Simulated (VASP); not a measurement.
# K2ReBr5 (a cell with a defect) in VASP: notebook

The runs below take K2ReBr5 (a cell with a defect) through single point, with PBE.

All numbers are computed with VASP 6.6.1; they aren't measurements. Logs are shortened: lines on timing, memory, paths and dates and some standing lists are left out, and cuts for length are marked.

**1. The structure**

The cell holds a defect, 8 atoms: a = 7.442 Å, b = 7.411 Å, c = 7.453 Å, α = 59.98°, β = 60.15°, γ = 60.20°.

The cell was built by a generator and needn't be a form met in nature.

**2. Single point, PBE, collinear spin, typed start**

INCAR

```
SYSTEM = K2ReBr5
  PREC = Accurate
  ENCUT = 520
  EDIFF = 1E-6
  ISMEAR = 1
  SIGMA = 0.1447
  LREAL = .False.
  LASPH = .True.
  NELM = 150
  ALGO = Normal
  ISIF = 2
  LWAVE = .False.
  LCHARG = .False.
  ISPIN = 2
  MAGMOM = 1 0 0 0 0 0 0 0
  LORBIT = 11
  LMAXMIX = 4
  GGA = PE
  NBANDS = 44
```

KPOINTS

```
Automatic mesh
0
Gamma
  3 3 3
  0 0.5 0.5
```

POSCAR

```
K2ReBr5
1.0
   -0.0177680000      5.2718370000      5.2530630000
    5.2514680000      0.0054170000      5.2298780000
    5.2712020000      5.2683860000     -0.0143170000
Re Br K
1 5 2
Direct
    0.9851710000      0.0032580000      0.9545960000
    0.7730930000      0.2288730000      0.2188580000
    0.2590370000      0.7774740000      0.7595660000
    0.7521650000      0.2026950000      0.7694880000
    0.3124480000      0.2150460000      0.7526740000
    0.7691460000      0.7771330000      0.1732870000
    0.2225970000      0.2488230000      0.2753610000
    0.8186510000      0.7345760000      0.7034430000
```

Potentials or basis: VASP PAW PBE potentials, release 64 (Re, Br, K_sv).

Run with:

```bash
cat potpaw_PBE.64/Re/POTCAR potpaw_PBE.64/Br/POTCAR potpaw_PBE.64/K_sv/POTCAR > POTCAR
mpirun -np 1 vasp_std > vasp.out
```

OUTCAR:

```text
SYSTEM = K2ReBr5
   PREC = Accurate
   ENCUT = 520
   EDIFF = 1E-6
   ISMEAR = 1
   LREAL = .False.
   LASPH = .True.
   NELM = 150
   ISIF = 2
   ISPIN = 2
   LORBIT = 11
   GGA = PE

 ion  position               nearest neighbor table
   1  0.985  0.003  0.955-   4 2.21   3 2.27   6 2.32   2 2.60   5 2.91
   2  0.773  0.229  0.219-   1 2.60
   3  0.259  0.777  0.760-   1 2.27
   4  0.752  0.203  0.769-   1 2.21
   5  0.312  0.215  0.753-   1 2.91
   6  0.769  0.777  0.173-   1 2.32
   7  0.223  0.249  0.275-
   8  0.819  0.735  0.703-

  LATTYP: Found a triclinic cell.
 ALAT       =     7.4114485355
 B/A-ratio  =     1.0055562186
 C/A-ratio  =     1.0051840892
 COS(alpha) =     0.0005404410
 COS(beta)  =     0.4984474452
 COS(gamma) =     0.5003227363

  Lattice vectors:

 A1 = (  -5.2514680000,  -0.0054170000,  -5.2298780000)
 A2 = (  -5.2712020000,  -5.2683860000,   0.0143170000)
 A3 = (  -5.2692360000,   5.2664200000,   0.0231850000)

Analysis of symmetry for initial positions (statically):
=====================================================================
 Subroutine PRICEL returns:
 Original cell was already a primitive cell.

 Routine SETGRP: Setting up the symmetry group for a
 triclinic supercell.

 Subroutine GETGRP returns: Found  1 space group operations
 (whereof  1 operations were pure point group operations)
 out of a pool of  2 trial point group operations.

The static configuration has the point symmetry C_1 .

Analysis of symmetry for dynamics (positions and initial velocities):
=====================================================================
 Subroutine PRICEL returns:
 Original cell was already a primitive cell.

 Routine SETGRP: Setting up the symmetry group for a
 triclinic supercell.

 Subroutine GETGRP returns: Found  1 space group operations
 (whereof  1 operations were pure point group operations)
 out of a pool of  2 trial point group operations.

The dynamic configuration has the point symmetry C_1 .

Analysis of structural, dynamic, and magnetic symmetry:
=====================================================================
 Subroutine PRICEL returns:
 Original cell was already a primitive cell.

 Routine SETGRP: Setting up the symmetry group for a
 triclinic supercell.

[... 144 lines left out ...]

 Free energy of the ion-electron system (eV)
  ---------------------------------------------------
  ext. energy  EPLUGINS =         0.00000000
  ---------------------------------------------------
  free energy    TOTEN  =       -27.42002618 eV

  energy without entropy =      -27.41004193  energy(sigma->0) =      -27.41669809

 E-fermi :   1.6937     XC(G=0):  -7.3765

 val. band max:        1.6912117353   @ k =   0.3333   0.5000   0.1667
 cond. band min:       1.6979771324   @ k =  -0.3333   0.5000   0.1667
 fundamental gap:      0.0067653971
 Fermi energy:         1.6936772738

 spin component 1

 k-point     1 :      -0.0000    0.1667    0.1667
  band No.  band energies     occupation
      1     -29.8650      1.00000
      2     -29.8612      1.00000
      3     -15.2797      1.00000
      4     -14.8567      1.00000
      5     -14.4619      1.00000
      6     -13.9330      1.00000
[... 619 lines left out ...]
     41       6.7159      0.00000
     42       6.9345      0.00000
 Fermi energy:         1.6936772738

 spin component 2

 k-point     1 :      -0.0000    0.1667    0.1667
  band No.  band energies     occupation
      1     -29.8625      1.00000
      2     -29.8594      1.00000
      3     -15.1952      1.00000
      4     -14.7732      1.00000
      5     -14.4036      1.00000
      6     -13.8812      1.00000
[... 619 lines left out ...]
     41       6.8105      0.00000
     42       6.9818      0.00000
 [bands above 42 left out]

------------------------ aborting loop because EDIFF is reached ----------------------------------------

  FORCE on cell =-STRESS in cart. coord.  units (eV):
  Direction    XX          YY          ZZ          XY          YZ          ZX
  --------------------------------------------------------------------------------------
  -------------------------------------------------------------------------------------
  Total        7.2891420      9.4276216      5.5744740     -1.5246470      0.1562419     -0.3162239
  in kB       40.0766819     51.8343298     30.6492068     -8.3827142      0.8590389     -1.7386416
  external PRESSURE =      40.8534061 kB  Pullay stress =       0.0000000 kB

 VOLUME and BASIS-vectors are now :
 -----------------------------------------------------------------------------
  energy-cutoff  :      520.00
  volume of cell :      291.40
      direct lattice vectors                 reciprocal lattice vectors
    -0.017768000  5.271837000  5.253063000    -0.094552961  0.094861244  0.094845039
     5.251468000  0.005417000  5.229878000     0.095230875 -0.095021754  0.095683463
     5.271202000  5.268386000 -0.014317000     0.094516979  0.094985773 -0.095005549

 POSITION                                       TOTAL-FORCE (eV/Angst)
 -----------------------------------------------------------------------------------
      5.03147     10.22286      5.17854         3.223186      4.194298      3.445715
      2.34183      5.22989      5.25495        -0.230958      0.072184      0.026295
      8.08210      5.37150      5.41596        -3.477011      0.684515      0.189513
      5.10721      8.02035      5.00022         0.227283     -4.739514      0.352114
      5.09125      5.61372      2.75520         0.276704     -0.670137     -1.085979
      4.98085      4.97196      8.10220         0.027184      0.501804     -2.861961
      2.75421      2.62555      2.46669        -0.103976     -0.028325      0.066864
      7.55105      8.02578      8.13210         0.057588     -0.014825     -0.132561
 -----------------------------------------------------------------------------------
    total drift:                                0.000392     -0.000256     -0.000026

  FREE ENERGIE OF THE ION-ELECTRON SYSTEM (eV)
  ---------------------------------------------------
  free  energy   TOTEN  =       -27.4200261750 eV

  energy  without entropy=      -27.4100419264  energy(sigma->0) =      -27.41669809

 total charge

# of ion       s       p       d       tot
------------------------------------------
    1        0.519   0.483   5.098   6.100
    2        1.609   3.243   0.017   4.870
    3        1.613   3.287   0.051   4.951
    4        1.619   3.270   0.074   4.963
    5        1.611   3.225   0.009   4.845
    6        1.612   3.268   0.049   4.930
    7        1.951   5.571   0.012   7.534
    8        1.951   5.571   0.013   7.535
--------------------------------------------------
tot         12.484  27.919   5.324  45.727

 magnetization (x)

# of ion       s       p       d       tot
------------------------------------------
    1        0.022   0.014   1.443   1.479
    2        0.003   0.037   0.004   0.043
    3        0.002   0.054   0.014   0.070
    4        0.001   0.056   0.013   0.071
    5        0.001   0.007   0.000   0.008
    6        0.001   0.031   0.007   0.039
    7        0.000   0.001   0.000   0.001
    8        0.001   0.001   0.001   0.002
--------------------------------------------------
tot          0.031   0.201   1.483   1.715
```

stdout:

```text
POSCAR found type information on POSCAR ReBrK
 POSCAR found :  3 types and       8 ions
 scaLAPACK will be used
 LDA part: xc-table for (Slater+PW92), standard interpolation
 POSCAR, INCAR and KPOINTS ok, starting setup
 FFT: planning ... GRIDC
 FFT: planning ... GRID_SOFT
 FFT: planning ... GRID
 WAVECAR not read
 entering main loop
```

Run time: 16 min. Hardware: 1 thread of Intel Xeon Platinum 8559C (Emerald Rapids), shared host; peak memory 0.69 GiB.

Results:

```
Free energy                                           : -27.4200 eV
Pressure                                              : 4.1 GPa
Largest force                                         : 6.313 eV/Å
Band gap on the k mesh                                : none (metal or under the smearing width)
Net moment                                            : 2.00 μB per cell
Site moments                                          : Re +1.48; Br +0.04, +0.07, +0.01; K +0.00 μB
Valence electrons inside the program's atomic spheres : Re 6.10; Br 4.87, 4.95, 4.96, 4.84, 4.93; K 7.53, 7.54
```

Forces in eV/Å, atoms in the order of the input:
```
Re   3.223  4.194  3.446
Br  -0.231  0.072  0.026
Br  -3.477  0.685  0.190
Br   0.227 -4.740  0.352
Br   0.277 -0.670 -1.086
Br   0.027  0.502 -2.862
K   -0.104 -0.028  0.067
K    0.058 -0.015 -0.133
```

Spin-orbit coupling is left out, which matters for the levels of Re.

**3. Single point, PBE, collinear spin, typed start**

INCAR

```
SYSTEM = K2ReBr5
PREC     = Accurate       ! precision mode
ENCUT    = 520            ! plane-wave cutoff, eV
EDIFF    = 1E-7           ! SCF threshold, eV
ISMEAR   = -1             ! smearing method
SIGMA    = 0.005          ! smearing width, eV
LREAL    = .FALSE.        ! projectors in reciprocal space
LASPH    = .TRUE.         ! aspherical terms in the spheres
NELM     = 150            ! most SCF steps
ALGO     = Normal         ! electronic algorithm
ISIF     = 2              ! what is computed and relaxed
LWAVE    = .FALSE.        ! write WAVECAR
LCHARG   = .FALSE.        ! write CHGCAR
ISPIN    = 2              ! spin polarisation
MAGMOM   = 1 2 3 1 2 1 1 3 ! initial moments
LORBIT   = 11             ! projections on sites
LMAXMIX  = 4              ! l up to which the mixer works
GGA      = PE             ! functional
NBANDS   = 44             ! bands
```

KPOINTS is that of step 2.

POSCAR is that of step 2.

Potentials or basis: VASP PAW PBE potentials, release 64 (Re, Br, K_sv).

Run with:

```bash
cat potpaw_PBE.64/Re/POTCAR potpaw_PBE.64/Br/POTCAR potpaw_PBE.64/K_sv/POTCAR > POTCAR
mpirun -np 1 vasp_std > vasp.out
```

Wall time 17 min (1 thread of Intel Xeon Platinum 8559C (Emerald Rapids), shared host); peak memory 0.7 GiB.

Results (log left out):

```yaml
Free_energy: -27.4167 eV
Pressure: 4.1 GPa
Largest_force: 6.356 eV/Å
Band_gap_on_the_k_mesh: none (metal or under the smearing width)
Net_moment: 2.00 μB per cell
Site_moments: Re +1.48; Br +0.04, +0.07, +0.01; K +0.00 μB
Valence_electrons_inside_the_program's_atomic_spheres: Re 6.10; Br 4.87, 4.95, 4.96, 4.84, 4.93; K 7.53, 7.54
```

Forces on the atoms (eV/Å):
```
Re   3.209  4.241  3.482
Br  -0.232  0.071  0.014
Br  -3.471  0.670  0.181
Br   0.219 -4.759  0.337
Br   0.284 -0.674 -1.090
Br   0.039  0.497 -2.862
K   -0.106 -0.034  0.071
K    0.058 -0.011 -0.135
```

Stress tensor (GPa, compression positive):
```
 3.99 -0.81 -0.20
-0.81  5.23  0.11
-0.20  0.11  3.09
```

Levels at points of the mesh, in eV from the Fermi level:
Spin up:
```
           k point  band 27  band 28  band 29  band 30  band 31  band 32  band 33  band 34  band 35  band 36
(0.00, 0.50, 0.50)    -2.99    -2.66    -0.85    -0.78    -0.60     0.50     1.41     2.98     3.00     3.93
```
Spin down:
```csv
k point,band 26,band 27,band 28,band 29,band 30,band 31,band 32,band 33
"(0.00, 0.50, 0.50)",-3.21,-2.95,-2.61,-0.17,0.32,0.37,0.85,1.80
```

The run has no spin-orbit coupling, so splittings on Re are missing.

**4. Single point, PBE**

INCAR

```
SYSTEM = K2ReBr5
ALGO = Fast
EDIFF = 1E-6
ENCUT = 520
GGA = PE
ISIF = 2
ISMEAR = 1
LASPH = .TRUE.
LCHARG = .FALSE.
LREAL = .FALSE.
LWAVE = .FALSE.
NBANDS = 40
NELM = 60
PREC = Accurate
SIGMA = 0.1447
```

KPOINTS is that of step 3.

POSCAR is that of step 3.

Run with:

```bash
cat potpaw_PBE.64/Re/POTCAR potpaw_PBE.64/Br/POTCAR potpaw_PBE.64/K_sv/POTCAR > POTCAR
mpirun -np 1 vasp_std > vasp.out
```

It took 21 min on 1 thread of AMD EPYC 7R13 (Zen 3), shared host; peak memory 0.48 GiB.

It converged, with:

| Property | Result |
| --- | --- |
| Free energy | -27.0735 eV |
| Pressure | 3.7 GPa |
| Largest force | 6.001 eV/Å |
| Band gap on the k mesh | none (metal or under the smearing width) |

Forces on the atoms (eV/Å):
```
Re   3.190  3.914  3.244
Br  -0.307  0.088  0.045
Br  -3.366  0.667  0.184
Br   0.234 -4.553  0.449
Br   0.274 -0.671 -1.121
Br   0.025  0.588 -2.732
K   -0.108 -0.022  0.066
K    0.058 -0.012 -0.134
```

Stress tensor (GPa, compression positive):
```
 3.62 -0.80 -0.13
-0.80  4.81 -0.08
-0.13 -0.08  2.61
```

Levels at points of the mesh, in eV from the Fermi level:
```
           k point  band 28  band 29  band 30  band 31  band 32  band 33
(0.00, 0.50, 0.50)    -2.37    -0.19     0.08     0.20     1.01     1.92
```

**5. Overview**

```tsv
spin	smearing	gap on the mesh (eV)	pressure (GPa)	moment (μB)	largest force (eV/Å)
collinear, typed start	methfessel-paxton 0.1447 eV	none	4.1	2.00	6.31
collinear, typed start	fermi-dirac 0.005 eV	none	4.1	2.00	6.36
off	methfessel-paxton 0.1447 eV	none	3.7	-	6.00
```

Alike in all rows: task single point; level PBE; potentials or basis VASP PAW PBE potentials, release 64 (Re, Br, K_sv); cell as given; k mesh 3 × 3 × 3, shifted; cutoff (eV) 520.

Every run on the cell as given and a fine mesh finds a metal.

Total energies depend on the potentials used, so only differences within one code and one set of settings carry meaning.
